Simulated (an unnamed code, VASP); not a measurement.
# Cross-check of GaAs between VASP and the unnamed code, part 2 of 3

Aim: how closely do two programs agree when they are given the same cell, functional and k mesh? The cell is taken from a series of runs on this material, whose earlier steps may have relaxed, scaled, displaced or heated it; both programs get it as it stands.

VASP 6.6.1 and the unnamed code.

So far: Starting point; VASP: zone-centre phonons, PBEsol, pair 1.

### Step 3. The unnamed code: zone-centre phonons, PBEsol, pair 1

Level of this step: the unnamed code beside VASP: Kohn-Sham DFT, plane waves, PBEsol (unnamed code).

The unnamed code runs on its PAW soft_1 files.

The same cell, functional and mesh now go to the unnamed code, which takes its cutoff from its data sets.

File input.yaml:

```yaml
crystal:
  lattice:
    - [3.9110916723, 0.0, 0.0]
    - [-1.9555458362, 3.4562293313, 0.0]
    - [0.0, 0.0, 24.9]
  atoms:
    - { symbol: Ga, position: [0.3344874891, 0.6689749782, 0.4133453479] }
    - { symbol: As, position: [0.6655125109, 0.3310250218, 0.3898675035] }
  periodic: [true, true, false]
kpoints:
  mp_grid: { grid: [9, 9, 1] }
hamiltonian:
  xc: pbesol
  pseudopotentials: { kind: paw, paw: { folder: soft_1 }, xc_functional: pbe }
scf:
  occupations: { method: fixed }
output:
  eigenvalues: true
phonons:
  method: dfpt
```

Launch:

```console
dft run input.yaml --threads 4 --pin off --max-ram 16384MiB --backend cpu --events-out ev --progress --plain --runs-dir out
```

Numbers of over 12 decimals in the logs are rounded to 6 here.

The log of the run:

```text
zone centre: on kpoints.mp_grid the ground state, and the responses unless they are solved on pairs of k-points, stand on 25 of the mesh's 81 k-points, reduced under 2 symmetry operations, with k and −k counted as one. Each operation leaves every solved displacement unchanged or reverses it
Engine: dft, aarch64-unknown-linux-gnu
Pseudopotentials: kind: paw
Pseudopotential: Ga, paw, valence charge 13, recommended cutoff 420 eV (normal), soft_1/Ga.paw
Pseudopotential: As, paw, valence charge 15, recommended cutoff 420 eV (normal), soft_1/As.paw
Functional definition: PBEsol
  exchange = pbesol_x
  correlation = pbesol_c
Crystal: 2 atoms, lattice volume = 336.589 Å³
Basis set: ecut = 420 eV, 6639 PW (Γ), exchange–correlation on 54×54×360 points (8 copies of the dense FFT grid, shifted against one another)
Bands: 18, of which v1, the nominal top of the filled ones, is band 14 counted from 1 (13 counted from 0)
Symmetry: 2 space group operations
k-points: 25 of 81 (time reversal used)
Non-local potential: Ga, projectors of the file, l = 0: 2, l = 1: 2, l = 2: 3, l = 3: 1
Non-local potential: As, projectors of the file, l = 0: 2, l = 1: 2, l = 2: 3, l = 3: 1
PAW form: soft (Blöchl's): semilocal exchange-correlation on the pseudo side does not see the compensation charge
PAW frozen core: Ga, regenerated for the run's functional, and the local potential with it (the file was generated under x = pbe(κ = 0.804, μ = 0.219515), c = pbe(β = 0.066725))
PAW frozen core: As, regenerated for the run's functional, and the local potential with it (the file was generated under x = pbe(κ = 0.804, μ = 0.219515), c = pbe(β = 0.066725))
PAW one-centre angular grid: Ga, 590 points (default); XC on 64 Gauss nodes
PAW one-centre angular grid: As, 590 points (default); XC on 64 Gauss nodes
Initial density: superposition of atomic densities (neutral atoms: chi_scale 0, normalization atom)
Initial wavefunctions: pseudopotential atomic-orbital guess
Functional: x = pbesol(κ = 0.804, μ = 0.123457), c = pbesol(β = 0.046)
SCF iter   1: F=—  HF=-8556.212387 eV  |F-HF|=—  |Δ(HF+E_count)|=         —  Δρ=1.47e-2  dr2=1.24e0  ethr=3.10e-3  ⟨swp⟩=5.6  Hψ=2211  notcnv=0  defer=48
preconditioner: auto → none  [insulator: Δε(μ)=1.612 eV  Ē_g=14.466 eV  n_scr=14 (ndim 8)  ℏωp=8.6 eV  f_vac=0.792  ε∞_Penn≈1.4]
SCF iter   2: F=—  HF=-8556.061753 eV  |F-HF|=—  |Δ(HF+E_count)|=   1.51e-1  Δρ=8.62e-3  dr2=9.76e-1  ethr=3.10e-3  ⟨swp⟩=4.4  Hψ=1108  notcnv=0  defer=49
SCF iter   3: F=—  HF=-8555.925358 eV  |F-HF|=—  |Δ(HF+E_count)|=   1.36e-1  Δρ=5.37e-3  dr2=2.41e-1  ethr=3.10e-3  ⟨swp⟩=3.7  Hψ=946  notcnv=0  defer=49
SCF iter   4: F=—  HF=-8555.889269 eV  |F-HF|=—  |Δ(HF+E_count)|=   3.61e-2  Δρ=2.28e-3  dr2=2.47e-2  ethr=8.61e-4  ⟨swp⟩=2.7  Hψ=707  notcnv=0  defer=50
SCF iter   5: F=—  HF=-8555.884600 eV  |F-HF|=—  |Δ(HF+E_count)|=   4.67e-3  Δρ=6.75e-4  dr2=9.27e-4  ethr=8.82e-5  ⟨swp⟩=3.4  Hψ=820  notcnv=0  defer=50
SCF iter   6: F=—  HF=-8555.884763 eV  |F-HF|=—  |Δ(HF+E_count)|=   1.63e-4  Δρ=1.50e-4  dr2=2.70e-5  ethr=3.31e-6  ⟨swp⟩=2.8  Hψ=983  notcnv=0  defer=50
SCF iter   7: F=—  HF=-8555.884773 eV  |F-HF|=—  |Δ(HF+E_count)|=   1.08e-5  Δρ=4.78e-5  dr2=3.47e-6  ethr=9.64e-8  ⟨swp⟩=2.5  Hψ=863  notcnv=0  defer=50
SCF iter   8: F=—  HF=-8555.884774 eV  |F-HF|=—  |Δ(HF+E_count)|=   1.43e-7  Δρ=5.45e-6  dr2=8.60e-8  ethr=1.24e-8  ⟨swp⟩=2.5  Hψ=771  notcnv=0  defer=49
SCF iter   9: F=—  HF=-8555.884778 eV  |F-HF|=—  |Δ(HF+E_count)|=   3.89e-6  Δρ=1.48e-6  dr2=7.99e-9  ethr=3.07e-10  ⟨swp⟩=2.9  Hψ=1066  notcnv=0  defer=47
SCF iter  10: F=—  HF=-8555.884778 eV  |F-HF|=—  |Δ(HF+E_count)|=   4.73e-9  Δρ=3.03e-7  dr2=2.31e-10  ethr=2.85e-11  ⟨swp⟩=2.3  Hψ=867  notcnv=0  defer=47
SCF iter  11: F=-8555.884778 eV  HF=-8555.884778 eV  |F-HF|=9.09e-12  |Δ(HF+E_count)|=  4.73e-11  Δρ=5.22e-8  dr2=1.76e-11  ethr=1.00e-12  ⟨swp⟩=17.8  Hψ=3952  notcnv=0
SCF 1 converged in 11 iterations: F = -8555.884778 eV  dr2 = 1.76e-11
  greatest PAW one-centre occupation: 0.999 electrons in one spin orbital (limit 2), on the As atom at site 1 (counted from 0), in its partial waves of l = 2
DFPT response loops at Γ: preconditioner auto → none (the input reference at scf.mixing.eps_inf says where Resta's filter doesn't serve); β = 0.50; Broyden in place of MSR1
SCF converged after 11 iterations
Free energy (F): -8555.884778 eV
Harris-Foulkes:  -8555.884778 eV  (|F-HF|=9.09e-12)
Internal energy: -8555.884778 eV  (E = F + TS)
E sigma→0 (E₀):  -8555.884778 eV
Fermi energy:    -5.157280 eV
--- Per-component energies (eV) ---
  E_band       = -670.274367
  E_kinetic    = 208.773435
  E_local      = -32781.214192  (includes V_loc(G=0)·N_el)
  E_nonlocal   = -485.525816
  E_hartree    = 16516.170685
  E_xc         = -132.120764
  E_vxc        = -128.691385  (∫ρ·V_xc dr)
  E_paw        = -3920.781755  (= ΣΔE_a)
  E_vpaw       = -515.957309  (= ΣTr[D̂ρ^β])
  E_aug_tail   = -0.000217  (compensation charges beyond the density's cutoff)
  E_ewald      = 12036.984436
  E_core_change = 1.829409  (= ΣΔE_core)
  E_smearing   = -0.000000  (= −TS)
  E_closure    = -0.000000  (closes the sum)
  Σ components = -8555.884778   (vs F -8555.884778, Δ=0.00e0)
--- Band table (eV; the first three rows and the last of 25) ---
  k-point 0: bands = [... 10 lower, -16.5845, -7.8288, -5.3441, -5.1573, -3.7164, -1.7768 (-1.7769°), -0.2120, -0.0915]
  k-point 1: bands = [... 10 lower, -16.4638, -7.8732, -6.4489, -5.4025, -2.7337, -1.5867 (-1.5867°), -0.2710, -0.0519]
  k-point 2: bands = [... 10 lower, -16.1155, -8.8133, -6.8888, -5.9073, -2.3452, -1.5620 (-1.5620°), 0.1064, 0.4338]
  k-point 24: bands = [... 10 lower, -15.2670, -10.4942, -7.6917, -6.0234, -2.6450, -0.1355 (-0.1355°), 0.2225, 1.1798]
  ° read free of the cell's end (the report's vacuum.weakly_bound_levels)
--- Phonons (Γ-DFPT): 6 representative perturbations + reference, on 25 of 81 k-points (Σ response iterations 20) ---
  k mesh reduced under 2 symmetry operations, with k and −k counted as one. Each operation leaves every solved displacement unchanged or reverses it
  ASR residual: 6.628e-5 → 0.000e0 eV/Å²; symmetrization residual: 9.187e-6 eV/Å²
  ASR residual per site (eV/Å²): 6.63e-5 2.48e-5
  Γ frequencies (cm⁻¹): 0.00 0.00 0.00 145.13 301.04 302.53
  non-analytic LO–TO correction: not included (Born effective charges unavailable; polar crystals: no LO–TO splitting at Γ)
```

The job ended after 29 s (4 threads of Arm Neoverse V1, shared host; peak memory 1 GiB).

### Step 4. Comparison

Known differences besides the potentials themselves: fixed occupations in the unnamed code, narrow Gaussian smearing in VASP; the unnamed code cuts the interaction across the vacuum, VASP repeats the sheet without a dipole correction; the data sets hold 28 valence electrons in the unnamed code (on its PAW soft_1 files) and 18 in VASP; the cutoff is 420 eV in the unnamed code and 500 eV in VASP; the unnamed code makes its cores anew for this functional, VASP keeps those of its PBE data sets. Total energies have different zeros and are not compared.

Both answers:

```
             quantity  unnamed  VASP  difference
optical mode 1 (cm⁻¹)   145.1  144.5     +0.40 %
optical mode 2 (cm⁻¹)   301.0  301.9     -0.29 %
optical mode 3 (cm⁻¹)   302.5  303.7     -0.37 %
```

Modes are paired by rising frequency, not by their patterns, so a pair may set unlike modes beside each other; they are those without the splitting of longitudinal modes. Where the cell holds vacuum, a pressure given here is an average over it and none of the material.

### Step 5. VASP: zone-centre phonons, PBEsol, pair 2

Second derivatives magnify differences that forces hide, and they need a tight electronic threshold.

File INCAR:

```
SYSTEM = GaAs
PREC = Accurate
ENCUT = 500
EDIFF = 1E-08
NELM = 120
ISMEAR = 0
SIGMA = 0.01
LREAL = .FALSE.
ALGO = Normal
GGA = PS
NBANDS = 15
LORBIT = 11
LWAVE = .FALSE.
LCHARG = .FALSE.
ISIF = 2
IBRION = 8
LASPH = .TRUE.
GGA_COMPAT = .FALSE.
EFERMI = MIDGAP
NELMDL = -8
KPAR = 2
```

File POSCAR:

```
GaAs
1.0
    3.9909098697      0.0000000000      0.0000000000
   -1.9954549348      3.3871047447      0.0000000000
    0.0000000000      0.0000000000     24.9000000000
Ga As
1 1
Direct
    0.3321333096      0.6642666192      0.4133443950
    0.6678666904      0.3357333808      0.3898684564
```

File KPOINTS:

```
Automatic mesh
0
Gamma
9 9 1
0 0 0
```

Potentials, in the order of the species: Ga_d and As (PBE family, release 64).

Launch:

```console
mpirun -np 2 vasp_std
```

The log of the run:

```text
[banner, memory and clock lines left out]
running    2 mpi-ranks, on    1 nodes
[...]
[... a notice as in an earlier step ...]

 LDA part: xc-table for (Slater+PW92), standard interpolation
 POSCAR, INCAR and KPOINTS ok, starting setup
[...]
entering main loop
       N       E                     dE             d eps       ncg     rms          rms(c)
DAV:   1     0.768387555926E+02    0.76839E+02   -0.69882E+03   902   0.839E+02
DAV:   2    -0.735653928737E+00   -0.77574E+02   -0.74332E+02   941   0.173E+02
DAV:   3    -0.818170202601E+01   -0.74460E+01   -0.74039E+01   975   0.554E+01
DAV:   4    -0.848496499339E+01   -0.30326E+00   -0.30305E+00  1112   0.125E+01
[...]
DAV:  27    -0.810749622609E+01   -0.30773E-07   -0.17420E-10   767   0.180E-04    0.132E-05
DAV:  28    -0.810749624637E+01   -0.20279E-07   -0.38428E-11   697   0.787E-05    0.474E-06
DAV:  29    -0.810749624874E+01   -0.23720E-08    0.27583E-10   753   0.384E-05
   1 F= -.81074962E+01 E0= -.81074962E+01  d E =0.000000E+00
[...]
RMM:  10    -0.437420941363E-01   -0.28354E-07   -0.16216E-08  1590   0.222E-04    0.112E-05
RMM:  11    -0.437421746713E-01   -0.80535E-07    0.37428E-10  1625   0.948E-05    0.460E-06
RMM:  12    -0.437421693113E-01    0.53601E-08   -0.18494E-09  1537   0.437E-05    0.294E-06
 first order change of Fermi-energy   0.15840E+01
 force on displaced ion       2 direction 2 :  -0.000 -12.234   0.074
 Linear response progress:
  Degree of freedom:   6/  6
       N       E                     dE             d eps       ncg     rms          rms(c)
RMM:   1    -0.635114076009E-01   -0.63511E-01    0.69723E-02  1558   0.116E+00
RMM:   2    -0.636880367760E-01   -0.17663E-03   -0.20138E-03  1326   0.285E-01    0.467E-02
RMM:   3    -0.636979062248E-01   -0.98694E-05   -0.25280E-04  1576   0.107E-01    0.249E-02
RMM:   4    -0.636985247184E-01   -0.61849E-06   -0.36470E-05  1589   0.470E-02    0.914E-03
[...]
RMM:  15    -0.636879053704E-01   -0.35634E-07    0.37852E-08  1437   0.684E-05    0.741E-06
RMM:  16    -0.636879760187E-01   -0.70648E-07    0.47115E-08  1488   0.531E-05    0.392E-06
RMM:  17    -0.636879729741E-01    0.30445E-08    0.18597E-08  1506   0.248E-05    0.226E-06
 first order change of Fermi-energy  -0.22047E+01
 force on displaced ion       2 direction 3 :   0.000   0.077  -2.768
 Linear response finished
```

Parts of OUTCAR (step 5):

```text
  Total        0.3801593      0.9801693      0.0017384      0.0000000      0.0003237      0.0000000
  in kB        1.8095737      4.6656461      0.0082749      0.0000000      0.0015408      0.0000000
  external PRESSURE =       2.1611649 kB  Pullay stress =       0.0000000 kB

 POSITION                                       TOTAL-FORCE (eV/Angst)
 -----------------------------------------------------------------------------------
      0.00000      2.24994     10.29228         0.000000      0.000554      0.010603
      1.99545      1.13716      9.70772        -0.000000     -0.000554     -0.010603
 -----------------------------------------------------------------------------------
    total drift:                               -0.000001      0.000537     -0.000540

[... 1 part as in an earlier step ...]

[... 1 further part left out ...]
```

### Step 6. The unnamed code: zone-centre phonons, PBEsol, pair 2

The same cell, functional and mesh now go to the unnamed code, which takes its cutoff from its data sets.

The cell is taken from a series of runs on this material, whose earlier steps may have relaxed, scaled, displaced or heated it; both programs get it as it stands.

input.yaml, the sections that differ from step 3:

```yaml
crystal:
  lattice:
    - [3.9909098697, 0.0, 0.0]
    - [-1.9954549348, 3.3871047447, 0.0]
    - [0.0, 0.0, 24.9]
  atoms:
    - { symbol: Ga, position: [0.3321333096, 0.6642666192, 0.413344395] }
    - { symbol: As, position: [0.6678666904, 0.3357333808, 0.3898684564] }
  periodic: [true, true, false]
# kpoints, hamiltonian, scf, output, phonons: as in step 3
```

Launch:

```console
dft run input.yaml --threads 4 --pin off --max-ram 16384MiB --backend cpu --events-out ev --progress --plain --runs-dir out
```

The log of the run:

```text
[...]
Crystal: 2 atoms, lattice volume = 336.589 Å³
Basis set: ecut = 420 eV, 6631 PW (Γ), exchange–correlation on 54×54×360 points (8 copies of the dense FFT grid, shifted against one another)
Bands: 18, of which v1, the nominal top of the filled ones, is band 14 counted from 1 (13 counted from 0)
Symmetry: 2 space group operations
k-points: 25 of 81 (time reversal used)
[...]
k-point 2: bands = [... 10 lower, -16.0903, -8.6866, -6.8512, -6.1349, -2.5363, -1.6091 (-1.6091°), 0.1878, 0.4744]
  k-point 24: bands = [... 10 lower, -15.3195, -10.5029, -7.6443, -6.0614, -2.6477, 0.1341 (0.1341°), 0.3605, 1.2854]
  ° read free of the cell's end (the report's vacuum.weakly_bound_levels)
[...]
ASR residual: 1.325e-4 → 0.000e0 eV/Å²; symmetrization residual: 1.964e-5 eV/Å²
  ASR residual per site (eV/Å²): 1.13e-4 1.33e-4
  Γ frequencies (cm⁻¹): 0.00 0.00 0.00 145.12 300.89 302.69
[...]
[key lines of the parts left out:]
SCF converged after 11 iterations
Free energy (F): -8555.884852 eV
Fermi energy:    -5.162607 eV
```

It took 29 s on 4 threads of Arm Neoverse V1, shared host; peak memory 1 GiB.

### Step 7. Side by side

What differs besides the data sets and the points named for the pairs above, as far as they apply: the data sets hold 28 valence electrons in the unnamed code (on its PAW soft_1 files) and 18 in VASP. Total energies have different zeros and are not compared.

The two programs side by side:

```
             quantity  unnamed  VASP  difference
optical mode 1 (cm⁻¹)   145.1  144.5     +0.39 %
optical mode 2 (cm⁻¹)   300.9  301.6     -0.23 %
optical mode 3 (cm⁻¹)   302.7  303.6     -0.30 %
```

Modes are paired by rising frequency, not by their patterns, so a pair may set unlike modes beside each other; they are those without the splitting of longitudinal modes. Where the cell holds vacuum, a pressure given here is an average over it and none of the material.

[end of part 2 of 3]

[Lines on the potential files, build, host, timing and source positions are cut from VASP's logs without a mark.]

[Logs are printed without paths, hosts, clocks, repeated set-up lines and the standing remarks that a program may print on its own settings, such as how far it seeks lower states.]

[Hosts, paths, dates, database ids (printed as entryN), source tags and the programs' standing remarks are cut or masked in the printed files.]

[VASP runs that did not converge can be left out without a line of their own.]
